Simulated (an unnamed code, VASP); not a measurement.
**Two plane-wave programs on BiO5**

```xyz
6
Lattice="2.9113 0.0000 0.0000 -1.4556 2.5213 0.0000 0.0000 0.0000 13.8723" Properties=species:S:1:pos:R:3 pbc="T T T"
Bi    1.4556    0.8404    0.0000
O     0.0000    0.0000   11.6019
O     1.4556    0.8404    9.2640
O     0.0000    0.0000    6.9362
O     1.4556    0.8404    4.6083
O     0.0000    0.0000    2.2704
```

Change from the starting cell: species swapped into the LiMg5 type (P-6m2, No. 187).

Alike in both runs: task relaxation of cell and atoms; functional PBE; k mesh 6 × 6 × 2; occupations gaussian, width 0.1 eV; no spin polarisation.

|  | VASP | unnamed code |
| --- | --- | --- |
| version | VASP 6.6.1 | unnamed code |
| potentials or method | VASP PAW PBE potentials, release 64 (Bi_d, O) | scalar-relativistic, plane waves, PAW |
| plane-wave cutoff (eV) | 600 | 420 |
| valence electrons in the cell | 45 | 45 |

|  | VASP | unnamed code | unnamed code less VASP |
| --- | --- | --- | --- |
| gap on the k mesh at the Fermi level, each at its own relaxed structure (eV) | none | none | - |
| relaxed volume (Å³/atom) | 16.83 | 18.66 | +1.833 |
| relaxed cell length with the largest relative difference (Å) | 10.065 | 10.926 | +0.8611 |
| energy change over the relaxation (meV/atom) | -2037 | -2072 | -35.2 |

A gap of «none» marks a metal or a gap that the smearing closes. One of these differences is far larger than is usual between the two programs; its cause wasn't traced.

Caveats: the k mesh is coarse (spacing up to 0.42 Å⁻¹), so the values aren't converged; spin-orbit coupling is left out, which moves the levels of the heavy elements; an odd number of electrons without spin polarisation forces a metal; a magnetic or distorted state may lie lower.

How long it took:

|  | VASP | unnamed code |
| --- | --- | --- |
| wall time | not given | 106 s |
| run on | 1 core | 1 thread |
| processor | Intel Xeon 6975P-C (Granite Rapids) | Arm Neoverse V2 |
| launch command | `mpirun -np 1 vasp_std > vasp.out` | `dft run input.yaml --threads 1 --pin off --max-ram 2560MiB --backend cpu --events-out ev --progress --plain --runs-dir out` |

Each time is that of a single run on a shared host, so it is rough. The unnamed code's time covers its whole relaxation, of 22 steps. The unnamed code was a development build.
